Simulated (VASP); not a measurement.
Input:

```
Be2C
1.0
    0.00000     2.16226     2.16226
    2.16226     0.00000     2.16226
    2.16226     2.16226     0.00000
Be C
2 1
Direct
  0.75658   0.76051   0.74891
  0.25555   0.26848   0.22728
  0.98787   0.97101   0.02381
```

All values below come from PBE GGA, VASP's PBE PAW potentials (set 64) (plane waves; VASP 6.6.1). Settings: 400 eV cut-off, 13×13×13 Γ-centred mesh, Gaussian smearing of 0.010 eV, potentials Be C.

At this cut-off the stress carries a Pulay error, which pulls relaxed volumes low.

### Question
Estimate the energy per atom (σ→0), pressure.

### Answer

```
Quantity                       Result
---------------------  --------------
energy per atom (σ→0)  -5.779 eV/atom
pressure                    23.8 kbar
```

The absolute energy has meaning only against runs of the same code, potentials and settings.

The structure comes from a computed database's Be2C entry; how it stands against other phases isn't given here. The cell was not relaxed at this level, atoms are displaced from their ideal sites.
